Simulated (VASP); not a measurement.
Computed with vdW-DF2, VASP's PBE PAW potentials (set 64) (plane waves; VASP 6.6.1).

VASP ran on this input.

INCAR:
```
! general
SYSTEM   = PbO2
PREC     = Accurate
ENCUT    = 520
LREAL    = .FALSE.
LASPH    = .TRUE.

! electronic loop
EDIFF    = 1E-7
NELM     = 100
ALGO     = Normal
LMAXMIX  = 4

! smearing
ISMEAR   = 0
SIGMA    = 0.05

! functional
GGA      = ML
LUSE_VDW = .TRUE.
AGGAC    = 0.0
ZAB_VDW  = -1.8867

! ions
IBRION   = 2
NSW      = 30
ISIF     = 4
EDIFFG   = -0.01

! output
LWAVE    = .FALSE.
LCHARG   = .FALSE.
```

**KPOINTS**
```
Automatic mesh
0
Gamma
5 5 6
0 0 0
```

File POSCAR:
```
PbO2
1
    5.2154185094     0.0000000000     0.0000000000
    0.0000000000     5.2154185094     0.0000000000
    0.0000000000     0.0000000000     3.5883065802
Pb O
2 4
Direct
  0.0000000000   0.0000000000   0.0000000000
  0.5000000000   0.5000000000   0.5000000000
  0.3076520505   0.3076520505   0.0000000000
  0.8076520505   0.1923479495   0.5000000000
  0.1923479495   0.8076520505   0.5000000000
  0.6923479495   0.6923479495   0.0000000000
```

POTCAR, in this order: Pb_d O (PBE.64 set). Program: vasp_std.

The resulting files:

**OSZICAR**
```
       N       E                     dE             d eps       ncg     rms          rms(c)
DAV:   1     0.695197519417E+03    0.69520E+03   -0.26290E+04  1488   0.195E+03
DAV:   2     0.709183195296E+02   -0.62428E+03   -0.60198E+03  1656   0.534E+02
DAV:   3    -0.225449496290E+02   -0.93463E+02   -0.91556E+02  1939   0.227E+02
DAV:   4    -0.262046164779E+02   -0.36597E+01   -0.36469E+01  1799   0.504E+01
DAV:   5    -0.263595560977E+02   -0.15494E+00   -0.15490E+00  2057   0.981E+00    0.165E+01
DAV:   6    -0.187983258165E+02    0.75612E+01   -0.42888E+01  2305   0.609E+01    0.583E+00
DAV:   7    -0.186008469306E+02    0.19748E+00   -0.29874E+00  1921   0.158E+01    0.280E+00
DAV:   8    -0.185709245291E+02    0.29922E-01   -0.74545E-01  2325   0.692E+00    0.137E+00
DAV:   9    -0.185369734968E+02    0.33951E-01   -0.13018E-01  2421   0.389E+00    0.214E-01
DAV:  10    -0.185384189133E+02   -0.14454E-02   -0.13472E-02  1743   0.663E-01    0.748E-02
DAV:  11    -0.185384119505E+02    0.69628E-05   -0.35410E-04  2169   0.173E-01    0.270E-02
DAV:  12    -0.185384070857E+02    0.48648E-05   -0.47174E-05  1819   0.534E-02    0.509E-03
DAV:  13    -0.185384081750E+02   -0.10893E-05   -0.22124E-06  1748   0.139E-02    0.292E-03
DAV:  14    -0.185384078412E+02    0.33375E-06   -0.75290E-07  1619   0.126E-02    0.290E-04
DAV:  15    -0.185384078182E+02    0.23097E-07   -0.85414E-08  1080   0.244E-03
   1 F= -.18538408E+02 E0= -.18537763E+02  d E =-.185384E+02
       N       E                     dE             d eps       ncg     rms          rms(c)
DAV:   1    -0.185441876137E+02   -0.57798E-02   -0.43618E-01  1488   0.497E+00    0.376E-01
DAV:   2    -0.185422104511E+02    0.19772E-02   -0.17386E-02  1969   0.124E+00    0.229E-01
DAV:   3    -0.185404526239E+02    0.17578E-02   -0.25903E-03  2134   0.632E-01    0.321E-02
DAV:   4    -0.185404869507E+02   -0.34327E-04   -0.56388E-04  1765   0.175E-01    0.143E-02
DAV:   5    -0.185404813101E+02    0.56406E-05   -0.23239E-05  2017   0.526E-02    0.286E-03
DAV:   6    -0.185404817682E+02   -0.45811E-06   -0.52341E-06  1807   0.166E-02    0.267E-03
DAV:   7    -0.185404817748E+02   -0.65374E-08   -0.13486E-07  1217   0.468E-03
   2 F= -.18540482E+02 E0= -.18539851E+02  d E =-.207396E-02
       N       E                     dE             d eps       ncg     rms          rms(c)
DAV:   1    -0.185500962999E+02   -0.96145E-02   -0.99730E-01  1488   0.751E+00    0.570E-01
DAV:   2    -0.185455525768E+02    0.45437E-02   -0.39746E-02  1969   0.186E+00    0.347E-01
DAV:   3    -0.185415361450E+02    0.40164E-02   -0.59268E-03  2119   0.941E-01    0.492E-02
DAV:   4    -0.185416107824E+02   -0.74637E-04   -0.12605E-03  1773   0.260E-01    0.215E-02
DAV:   5    -0.185415987411E+02    0.12041E-04   -0.52246E-05  1997   0.793E-02    0.430E-03
DAV:   6    -0.185415997361E+02   -0.99502E-06   -0.11693E-05  1797   0.247E-02    0.401E-03
DAV:   7    -0.185415997519E+02   -0.15803E-07   -0.49299E-07  1768   0.752E-03
   3 F= -.18541600E+02 E0= -.18540992E+02  d E =-.319193E-02
       N       E                     dE             d eps       ncg     rms          rms(c)
DAV:   1    -0.185416182019E+02   -0.18466E-04   -0.18640E-03  1530   0.325E-01    0.249E-02
DAV:   2    -0.185416093872E+02    0.88147E-05   -0.75202E-05  1961   0.823E-02    0.151E-02
DAV:   3    -0.185416016016E+02    0.77856E-05   -0.10747E-05  2157   0.412E-02    0.224E-03
DAV:   4    -0.185416017716E+02   -0.17008E-06   -0.24110E-06  1811   0.112E-02    0.934E-04
DAV:   5    -0.185416018312E+02   -0.59544E-07   -0.84760E-08  1031   0.366E-03
   4 F= -.18541602E+02 E0= -.18540993E+02  d E =-.319401E-02
       N       E                     dE             d eps       ncg     rms          rms(c)
DAV:   1    -0.185416123367E+02   -0.10565E-04   -0.99992E-03  1502   0.653E-01    0.264E-02
DAV:   2    -0.185416295299E+02   -0.17193E-04   -0.25771E-04  2099   0.131E-01    0.173E-02
DAV:   3    -0.185416256536E+02    0.38763E-05   -0.44864E-06  2163   0.215E-02    0.768E-03
DAV:   4    -0.185416247507E+02    0.90288E-06   -0.17752E-06  2333   0.149E-02    0.112E-03
DAV:   5    -0.185416247430E+02    0.76861E-08   -0.21615E-07  1226   0.425E-03
   5 F= -.18541625E+02 E0= -.18541017E+02  d E =-.229118E-04
```

### OUTCAR
```
------------------------ aborting loop because EDIFF is reached ----------------------------------------
  FORCE on cell =-STRESS in cart. coord.  units (eV):
  Direction    XX          YY          ZZ          XY          YZ          ZX
  --------------------------------------------------------------------------------------
  Total       -1.4391836     -1.4391836     -1.4462730      0.0000000      0.0000000      0.0000000
  in kB      -23.6242989    -23.6242989    -23.7406711      0.0000000      0.0000000      0.0000000
  external PRESSURE =     -23.6630896 kB  Pullay stress =       0.0000000 kB
  volume of cell :       97.60
      direct lattice vectors                 reciprocal lattice vectors
     5.238467263 -0.000000000  0.000000000     0.190895533 -0.000000000  0.000000000
     0.000000000  5.238467263  0.000000000     0.000000000  0.190895533  0.000000000
     0.000000000  0.000000000  3.556799636     0.000000000  0.000000000  0.281151626
 POSITION                                       TOTAL-FORCE (eV/Angst)
 -----------------------------------------------------------------------------------
      0.00000      0.00000      0.00000        -0.000000      0.000000      0.000000
      2.61923      2.61923      1.77840        -0.000000      0.000000      0.000000
      1.61434      1.61434      3.55680        -0.002468     -0.002468     -0.000000
      4.23357      1.00490      1.77840        -0.002468      0.002468      0.000000
      1.00490      4.23357      1.77840         0.002468     -0.002468     -0.000000
      3.62413      3.62413      0.00000         0.002468      0.002468      0.000000
 -----------------------------------------------------------------------------------
    total drift:                                0.000000      0.000000     -0.000000
  FREE ENERGIE OF THE ION-ELECTRON SYSTEM (eV)
  ---------------------------------------------------
  free  energy   TOTEN  =       -18.5416247430 eV

  energy  without entropy=      -18.5404082876  energy(sigma->0) =      -18.54101652

 reached required accuracy - stopping structural energy minimisation
```
(Selected blocks of OUTCAR.)

CONTCAR:
```
PbO2
   1.00000000000000
     5.2384672634506275   -0.0000000000000000    0.0000000000000000
     0.0000000000000000    5.2384672634506275    0.0000000000000000
     0.0000000000000000    0.0000000000000000    3.5567996364905823
  Pb              O
     2     4
Direct
     0.0000000000000000    0.0000000000000000    0.0000000000000000
     0.5000000000000000    0.5000000000000000    0.5000000000000000
     0.3081697264641498    0.3081697264641498    1.0000000000000000
     0.8081697264641499    0.1918302735358502    0.5000000000000000
     0.1918302735358502    0.8081697264641499    0.5000000000000000
     0.6918302735358501    0.6918302735358501    0.0000000000000000
```

File OUTCAR:
```
 val. band max:        2.6048100556   @ k =   0.0000   0.0000   0.1667

 cond. band min:       2.6456413559   @ k =   0.2000   0.0000   0.0000


 Fermi energy:         2.6196277556

 k-point     1 :       0.0000    0.0000    0.0000
  band No.  band energies     occupation
      1     -14.7358      2.00000
      2     -14.6571      2.00000
      3     -13.3770      2.00000
      4     -13.3770      2.00000
      5     -12.7081      2.00000
      6     -12.6137      2.00000
      7     -12.5911      2.00000
      8     -12.5911      2.00000
      9     -12.4839      2.00000
     10     -12.4291      2.00000
     11     -12.4048      2.00000
     12     -12.3809      2.00000
     13     -12.3809      2.00000
     14     -10.7392      2.00000
     15      -4.8654      2.00000
     16      -0.2983      2.00000
     17      -0.1212      2.00000
     18      -0.0765      2.00000
     19      -0.0765      2.00000
     20       0.9538      2.00000
     21       1.1677      2.00000
     22       1.7954      2.00000
     23       1.9932      2.00000
     24       1.9932      2.00000
     25       2.2022      2.00000
     26       2.2022      2.00000
     27       2.7371      0.00089
     28       5.7169      0.00000
     29       8.0619      0.00000
     30       8.0619      0.00000
     31      11.7002      0.00000

 k-point     2 :       0.2000    0.0000    0.0000
  band No.  band energies     occupation
      1     -14.6795      2.00000
      2     -14.5845      2.00000
      3     -13.6505      2.00000
      4     -13.5220      2.00000
      5     -12.5884      2.00000
      6     -12.5883      2.00000
      7     -12.5782      2.00000
      8     -12.5058      2.00000
      9     -12.4747      2.00000
     10     -12.4112      2.00000
     11     -12.3842      2.00000
     12     -12.3840      2.00000
     13     -12.2789      2.00000
     14     -10.8594      2.00000
     15      -4.6323      2.00000
     16      -1.5841      2.00000
     17      -0.0110      2.00000
...
```

Unless said otherwise, spin-orbit coupling is left out, though it shifts the bands of the heavy elements here.

The compound is PbO2 in the rutile structure. This cell is one point of a volume scan, at 1.03 of the reference volume. The band edges are the extremes on the 5 × 5 × 6 mesh alone, and the 0.04 eV between them is less than the smearing width, so they don't show whether the bands overlap between the mesh points. Symmetry was kept, so distortions that lower it aren't found.
